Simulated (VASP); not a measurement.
# Mn2B (Imm2) in VASP: single point with PBEsol

Aim: the single point of Mn2B with PBEsol.

Program: VASP 6.6.1. These are calculated values, not measurements. Logs are shortened: lines on timing, memory, paths and dates and some standing lists are left out, and cuts for length are marked.

## 1. The cell of the first run

The structure is orthorhombic, space group Imm2 (No. 44). Conventional cell: a = 3.483 Å, b = 3.483 Å, c = 4.926 Å, α = 90.00°, β = 90.00°, γ = 90.00°. Within 2.8 Å of Mn (site symmetry mm2) lie 4 B at 2.13 Å and 6 Mn at 2.26 to 2.66 Å. Mn (site symmetry mm2) has 4 B at 2.02 to 2.25 Å and 6 Mn at 2.26 to 2.66 Å within 2.7 Å. Within 2.7 Å of B (site symmetry mm2) lie 8 Mn at 2.02 to 2.25 Å.

## 2. Single point, PBEsol, collinear spin, ferromagnetic start (atom 2 (Mn) moved 0.2 Å along y)

File INCAR:

```
SYSTEM = Mn2B
PREC = Accurate
ENCUT = 520
EDIFF = 1E-7
ISMEAR = 0
SIGMA = 0.05
LREAL = .FALSE.
LASPH = .TRUE.
NELM = 150
ALGO = Normal
ISIF = 2
LWAVE = .FALSE.
LCHARG = .TRUE.
ISPIN = 2
MAGMOM = 1.87 1.87 0
LORBIT = 11
LMAXMIX = 4
GGA = PS
LELF = .TRUE.
LVHAR = .TRUE.
NBANDS = 26
```

File KPOINTS:

```
Automatic mesh
0
G
  12 12 12
  0 0 0
```

File POSCAR:

```
Mn2B
1.0
    0.0000000000      2.4629734401      2.4629734401
    2.4629734401      0.0000000000      2.4629734401
    2.4629734401      2.4629734401      0.0000000000
Mn B
2 1
Direct
    0.2500000000      0.2500000000      0.2500000000
    0.7906013310      0.7093986690      0.7906013310
    0.0000000000      0.0000000000      0.0000000000
```

Potentials or basis: VASP PAW PBE potentials, release 64 (Mn_pv, B).

The run is started by

```sh
$ cat potpaw_PBE.64/Mn_pv/POTCAR potpaw_PBE.64/B/POTCAR > POTCAR
$ mpirun -np 1 vasp_std > vasp.out
```

OUTCAR:

```text
SYSTEM = Mn2B
   PREC = Accurate
   ENCUT = 520
   EDIFF = 1E-7
   ISMEAR = 0
   LREAL = .FALSE.
   LASPH = .TRUE.
   NELM = 150
   ISIF = 2
   ISPIN = 2
   LORBIT = 11
   GGA = PS

 ion  position               nearest neighbor table
   1  0.250  0.250  0.250-   3 2.13   3 2.13   3 2.13   3 2.13   2 2.26   2 2.47   2 2.47   2 2.47
                             2 2.47   2 2.66
   2  0.791  0.709  0.791-   3 2.02   3 2.02   3 2.25   3 2.25   1 2.26   1 2.47   1 2.47   1 2.47
                             1 2.47   1 2.66
   3  0.000  0.000  0.000-   2 2.02   2 2.02   1 2.13   1 2.13   1 2.13   1 2.13   2 2.25   2 2.25

  LATTYP: Found a face centered cubic cell.
 ALAT       =     4.9259468802

  Lattice vectors:

 A1 = (   0.0000000000,   2.4629734401,   2.4629734401)
 A2 = (   2.4629734401,   0.0000000000,   2.4629734401)
 A3 = (   2.4629734401,   2.4629734401,   0.0000000000)

Analysis of symmetry for initial positions (statically):
=====================================================================
 Subroutine PRICEL returns:
 Original cell was already a primitive cell.

 Routine SETGRP: Setting up the symmetry group for a
 face centered cubic supercell.

 Subroutine GETGRP returns: Found  4 space group operations
 (whereof  4 operations were pure point group operations)
 out of a pool of 48 trial point group operations.

The static configuration has the point symmetry C_2v.

Analysis of symmetry for dynamics (positions and initial velocities):
=====================================================================
 Subroutine PRICEL returns:
 Original cell was already a primitive cell.

 Routine SETGRP: Setting up the symmetry group for a
 face centered cubic supercell.

 Subroutine GETGRP returns: Found  4 space group operations
 (whereof  4 operations were pure point group operations)
 out of a pool of 48 trial point group operations.

The dynamic configuration has the point symmetry C_2v.

Analysis of structural, dynamic, and magnetic symmetry:
=====================================================================
 Subroutine PRICEL returns:
 Original cell was already a primitive cell.

 Routine SETGRP: Setting up the symmetry group for a
 face centered cubic supercell.

 Subroutine GETGRP returns: Found  4 space group operations
 (whereof  4 operations were pure point group operations)
 out of a pool of 48 trial point group operations.

The overall configuration has the point symmetry C_2v.

 Subroutine INISYM returns: Found  4 space group operations
 (whereof  4 operations are pure point group operations),
 and found     1 'primitive' translations

----------------------------------------------------------------------------------------

                                     Primitive cell

  volume of cell :      29.8820

  direct lattice vectors                    reciprocal lattice vectors
     0.000000000  2.462973440  2.462973440    -0.203006655  0.203006655  0.203006655
     2.462973440  0.000000000  2.462973440     0.203006655 -0.203006655  0.203006655
     2.462973440  2.462973440  0.000000000     0.203006655  0.203006655 -0.203006655

  length of vectors
     3.483170443  3.483170443  3.483170443     0.351617841  0.351617841  0.351617841

  position of ions in fractional coordinates (direct lattice)
     0.250000000  0.250000000  0.250000000
     0.790601331  0.709398669  0.790601331
     0.000000000  0.000000000  0.000000000

  ion indices of the primitive-cell ions
   primitive index   ion index
                 1           1
                 2           2
                 3           3

----------------------------------------------------------------------------------------

 KPOINTS: Automatic mesh

Automatic generation of k-mesh.
 Grid dimensions read from file:
 generate k-points for:   12   12   12

 Generating k-lattice:

  Cartesian coordinates                     Fractional coordinates (reciprocal lattice)
    -0.016917221  0.016917221  0.016917221     0.083333333  0.000000000  0.000000000
     0.016917221 -0.016917221  0.016917221     0.000000000  0.083333333  0.000000000
     0.016917221  0.016917221 -0.016917221     0.000000000  0.000000000  0.083333333

  Length of vectors
     0.029301487  0.029301487  0.029301487

  Shift w.r.t. Gamma in fractional coordinates (k-lattice)
     0.000000000  0.000000000  0.000000000

 Subroutine IBZKPT returns following result:
 ===========================================

 Found    280 irreducible k-points:

 Following reciprocal coordinates:
            Coordinates               Weight
  0.000000  0.000000  0.000000      1.000000
  0.083333  0.000000  0.000000      4.000000
  0.000000  0.083333  0.000000      4.000000
  0.166667  0.000000  0.000000      4.000000
  0.000000  0.166667  0.000000      4.000000
  0.250000  0.000000  0.000000      4.000000
[... 16 lines left out ...]
  0.250000  0.166667  0.250000      4.000000
  0.333333  0.083333  0.000000      8.000000
 [... further k-points ...]
   k-points           NKPTS =    280   k-points in BZ     NKDIM =    280   number of bands    NBANDS=     26
   number of dos      NEDOS =    301   number of ions     NIONS =      3
   total plane-waves  NPLWV =  21952
   dimension x,y,z NGX =    28 NGY =   28 NGZ =   28
   dimension x,y,z NGXF=    56 NGYF=   56 NGZF=   56
   ions per type =               2   1
   NGX,Y,Z   is equivalent  to a cutoff of  13.36, 13.36, 13.36 a.u.
   NGXF,Y,Z  is equivalent  to a cutoff of  26.73, 26.73, 26.73 a.u.
 SYSTEM =  Mn2B
   PREC   = accura    normal or accurate (medium, high low for compatibility)
   ISTART =      0    job   : 0-new  1-cont  2-samecut
   ICHARG =      2    charge: 1-file 2-atom 10-const
   ISPIN  =      2    spin polarized calculation?
   LNONCOLLINEAR =      F non collinear calculations
   LSORBIT =      F    spin-orbit coupling
   LASPH  =      T    aspherical Exc in radial PAW
   ENCUT  =  520.0 eV  38.22 Ry    6.18 a.u.   6.48  6.48  6.48*2*pi/ulx,y,z
   NELM   =    150;   NELMIN=  2; NELMDL= -5     # of ELM steps
   EDIFF  = 0.1E-06   stopping-criterion for ELM
   LREAL  =      F    real-space projection
   EDIFFG = 0.1E-05   stopping-criterion for IOM
   NSW    =      0    number of steps for IOM
   IBRION =     -1    ionic relax: 0-MD 1-quasi-New 2-CG
   NFREE  =      0    steps in history (QN), initial steepest desc. (CG)
   ISIF   =      2    stress and relaxation
   ISYM   =      2    0-nonsym 1-usesym 2-fastsym
   POTIM  = 0.5000    time-step for ionic-motion
   TEBEG  =    0.0;   TEEND  =   0.0 temperature during run
   PSTRESS=    0.0 pullay stress
   NELECT =      29.0000    total number of electrons
   NUPDOWN=      -1.0000    fix difference up-down
   EMIN   =  10.00;   EMAX   =-10.00  energy-range for DOS
   EFERMI =   0.00;   METHOD = LEGACY
   ISMEAR =     0;   SIGMA  =   0.05  broadening in eV -4-tet -1-fermi 0-gaus
   EFERMI_NEDOS =   21; number of points for ismear=-14 and -15
   IALGO  =     38    algorithm
   IMIX   =      4    mixing-type and parameters
     AMIX     =   0.40;   BMIX     =  1.00
     AMIX_MAG =   1.60;   BMIX_MAG =  1.00
  volume/ion in A,a.u.               =       9.96        67.22
  Fermi-wavevector in a.u.,A,eV,Ry     =   1.620831  3.062927 35.743778  2.627094
  Thomas-Fermi vector in A             =   2.714706
   LORBIT       =     11    0 simple, 1 ext, 2 COOP (PROOUT), +10 PAW based schemes
   GGA     = PS    functional components
   LHFCALC =     F    Hartree Fock is set to
   AEXX    =    0.0000 exact exchange contribution
   IVDW    =     0    specifies the selected vdW correction
   LEPSILON=     F    determine dielectric tensor
   LRPA    =     F    only Hartree local field effects (RPA)
 spin polarized calculation
 Gauss-broadening in eV      SIGMA  =   0.05
  energy-cutoff  :      520.00
  volume of cell :       29.88
 maximum number of plane-waves:       821
 NGX is ok and might be reduce to    28
   NGX = 13   NGY = 13   NGZ = 13

 number of electron      28.9999989 magnetization       3.3672538

 Free energy of the ion-electron system (eV)
  ---------------------------------------------------
  ext. energy  EPLUGINS =         0.00000000
  ---------------------------------------------------
  free energy    TOTEN  =       -26.33005213 eV

  energy without entropy =      -26.32638945  energy(sigma->0) =      -26.32822079

 E-fermi :   8.7979     XC(G=0): -13.2628

 val. band max:        8.7971993522   @ k =   0.0833   0.0000   0.1667
 cond. band min:       8.8023818661   @ k =   0.5000   0.1667   0.4167
 fundamental gap:      0.0051825139
 Fermi energy:         8.7978587983

 spin component 1

 k-point     1 :       0.0000    0.0000    0.0000
  band No.  band energies     occupation
      1     -39.9877      1.00000
      2     -39.8801      1.00000
      3     -39.8565      1.00000
      4     -39.5815      1.00000
      5     -39.5581      1.00000
      6     -39.5225      1.00000
[... 18 lines left out ...]
     25      24.5444      0.00000
     26      24.7526      0.00000
[... 644 lines left out ...]
      4     -39.7038      1.00000
      5     -39.6045      1.00000
      6     -39.5449      1.00000
[... 18 lines left out ...]
     25      23.8405      0.00000
     26      25.5772      0.00000

 [... further k-points ...]

 spin component 2

 k-point     1 :       0.0000    0.0000    0.0000
  band No.  band energies     occupation
      1     -38.1907      1.00000
      2     -38.0924      1.00000
      3     -38.0028      1.00000
      4     -37.7679      1.00000
      5     -37.6988      1.00000
      6     -37.6843      1.00000
[... 18 lines left out ...]
     25      25.1867      0.00000
     26      25.4159      0.00000
[... 644 lines left out ...]
      4     -37.8820      1.00000
      5     -37.7470      1.00000
      6     -37.7225      1.00000
[... 18 lines left out ...]
     25      24.4329      0.00000
     26      26.1068      0.00000

 [... further k-points ...]
[... 5 lines left out ...]
  --------------------------------------------------------------------------------------
  -------------------------------------------------------------------------------------
  Total        0.2059532      0.9823600      0.2059532      0.0000000      0.0000000      1.3653440
  in kB       11.0425638     52.6710625     11.0425638      0.0000000      0.0000000     73.2054627
  external PRESSURE =      24.9187300 kB  Pullay stress =       0.0000000 kB

 VOLUME and BASIS-vectors are now :
 -----------------------------------------------------------------------------
  energy-cutoff  :      520.00
  volume of cell :       29.88
      direct lattice vectors                 reciprocal lattice vectors
     0.000000000  2.462973440  2.462973440    -0.203006655  0.203006655  0.203006655
     2.462973440  0.000000000  2.462973440     0.203006655 -0.203006655  0.203006655
     2.462973440  2.462973440  0.000000000     0.203006655  0.203006655 -0.203006655

 POSITION                                       TOTAL-FORCE (eV/Angst)
 -----------------------------------------------------------------------------------
      1.23149      1.23149      1.23149         0.000000      1.052834      0.000000
      3.69446      3.89446      3.69446         0.000000     -2.346202      0.000000
      0.00000      0.00000      0.00000         0.000000      1.293368      0.000000
 -----------------------------------------------------------------------------------
    total drift:                               -0.000001      0.000688     -0.000001

  FREE ENERGIE OF THE ION-ELECTRON SYSTEM (eV)
  ---------------------------------------------------
  free  energy   TOTEN  =       -26.3300521346 eV

  energy  without entropy=      -26.3263894483  energy(sigma->0) =      -26.32822079

 total charge

# of ion       s       p       d       tot
------------------------------------------
    1        0.397   6.392   5.234  12.023
    2        0.401   6.399   5.242  12.042
    3        0.723   1.217   0.000   1.940
--------------------------------------------------
tot          1.521  14.008  10.476  26.005

 magnetization (x)

# of ion       s       p       d       tot
------------------------------------------
    1        0.007   0.006   1.683   1.696
    2        0.007   0.005   1.713   1.725
    3       -0.026  -0.098   0.000  -0.125
--------------------------------------------------
tot         -0.012  -0.087   3.396   3.297
```

Wall time 9.8 min (1 thread of Intel Xeon 8259CL, shared host); peak memory 0.41 GiB.

Results:

```
Free energy                                           : -26.3301 eV
Pressure                                              : 2.5 GPa
Largest force                                         : 2.346 eV/Å
Net moment                                            : 3.37 μB per cell
Site moments                                          : Mn +1.70, +1.73; B -0.12 μB
Valence electrons inside the program's atomic spheres : Mn 12.02, 12.04; B 1.94
```

Forces on the atoms (eV/Å):
```
Mn   0.000  1.053  0.000
Mn   0.000 -2.346  0.000
B    0.000  1.293  0.000
```

Stress tensor (GPa, compression positive):
```
1.10 0.00 7.32
0.00 5.27 0.00
7.32 0.00 1.10
```

Levels at points of the mesh, in eV from the Fermi level:
Spin up:
| k point | band 12 | band 13 | band 14 | band 15 | band 16 | band 17 | band 18 | band 19 | band 20 | band 21 |
| --- | --- | --- | --- | --- | --- | --- | --- | --- | --- | --- |
| (0.00, 0.00, 0.00) | -3.45 | 0.01 | 0.13 | 0.17 | 1.45 | 1.57 | 6.14 | 6.30 | 6.58 | 7.21 |
| (0.50, 0.00, 0.00) | -2.04 | -1.36 | -1.30 | -1.16 | -0.64 | -0.55 | 0.23 | 5.40 | 5.76 | 8.98 |
| (0.00, 0.50, 0.00) | -1.89 | -1.55 | -1.44 | -1.01 | -0.77 | -0.56 | -0.41 | 4.87 | 5.39 | 9.34 |
| (0.50, 0.50, 0.00) | -2.23 | -2.19 | -1.14 | -0.94 | -0.08 | 0.60 | 1.03 | 1.49 | 2.65 | 7.89 |
| (0.50, 0.00, 0.50) | -2.57 | -2.13 | -0.82 | -0.81 | 0.25 | 0.27 | 0.72 | 1.42 | 2.77 | 8.04 |
Spin down:
```tsv
k point	band 9	band 10	band 11	band 12	band 13	band 14	band 15	band 16	band 17	band 18
(0.00, 0.00, 0.00)	-3.94	-3.85	-2.43	-2.43	2.01	2.02	2.26	2.85	2.94	6.58
(0.50, 0.00, 0.00)	-3.11	-2.92	-0.99	-0.92	-0.05	0.32	0.55	0.84	1.22	1.85
(0.00, 0.50, 0.00)	-2.89	-2.58	-0.76	-0.43	-0.19	-0.16	0.55	0.73	0.89	1.26
(0.50, 0.50, 0.00)	-2.54	-1.84	-1.76	-1.44	-1.22	0.71	0.99	1.54	1.73	2.59
(0.50, 0.00, 0.50)	-2.51	-1.93	-1.65	-1.56	-1.31	0.98	1.15	1.25	1.84	2.36
```

Caveat: the cell differs from its parent crystal (atom 2 (Mn) moved 0.2 Å along y); the PAW data sets were made with another functional, which shifts forces and pressure a little.
